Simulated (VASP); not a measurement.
Given:

```
CELL_PARAMETERS angstrom
      3.18718     0.00000     0.00000
      0.00000     3.18718     0.00000
      0.00000     0.00000    31.06492
ATOMIC_POSITIONS crystal
  W  0.50000 0.00000 0.26916
  W  0.00000 0.50000 0.32045
  W  0.50000 0.00000 0.37175
  W  0.00000 0.50000 0.42305
  W  0.50000 0.00000 0.47435
  W  0.00000 0.50000 0.52565
  W  0.50000 0.00000 0.57695
  W  0.00000 0.50000 0.62825
  W  0.50000 0.00000 0.67954
  W  0.00000 0.50000 0.73084
```

Level of theory: PBE GGA, VASP's PBE PAW potentials (set 64) (plane waves; VASP 6.6.1). Run with PREC = Normal, EDIFF = 1E-5, 400 eV cut-off, 9×9×1 Γ-centred mesh, first-order Methfessel-Paxton smearing of 0.10 eV, potentials W_sv.

Q: The ions are relaxed. Give the cell that the relaxation ends in.

A: 
```
CELL_PARAMETERS angstrom
      3.18718     0.00000     0.00000
      0.00000     3.18718     0.00000
      0.00000     0.00000    31.06492
ATOMIC_POSITIONS crystal
  W  0.50000 0.00000 0.27485
  W  0.00000 0.50000 0.32007
  W  0.50000 0.00000 0.37240
  W  0.00000 0.50000 0.42334
  W  0.50000 0.00000 0.47462
  W  0.00000 0.50000 0.52538
  W  0.50000 0.00000 0.57666
  W  0.00000 0.50000 0.62760
  W  0.50000 0.00000 0.67993
  W  0.00000 0.50000 0.72515
```

Q: How much energy does the relaxation gain?

A: The energy (σ→0) changes by -37.5 meV/atom, in 16 ionic steps.

```csv
step,E(σ→0) (eV),max force (eV/Å),pressure (GPa),volume (Å³)
1,-124.0780,1.691,-4.32,315.56
2,-124.3961,0.571,-2.93,315.56
3,-124.4027,0.370,-2.66,315.56
4,-124.4310,0.293,-2.22,315.56
5,-124.4313,0.286,-2.17,315.56
6,-124.4385,0.122,-2.10,315.56
7,-124.4385,0.132,-2.10,315.56
8,-124.4424,0.101,-1.94,315.56
9,-124.4458,0.257,-1.58,315.56
10,-124.4479,0.204,-1.50,315.56
11,-124.4519,0.070,-1.27,315.56
12,-124.4486,0.270,-0.80,315.56
13,-124.4525,0.077,-1.15,315.56
14,-124.4525,0.078,-1.13,315.56
15,-124.4530,0.036,-1.12,315.56
16,-124.4532,0.015,-1.11,315.56
```

The cell is a thin slab with vacuum, built from W (bcc): (100) face.
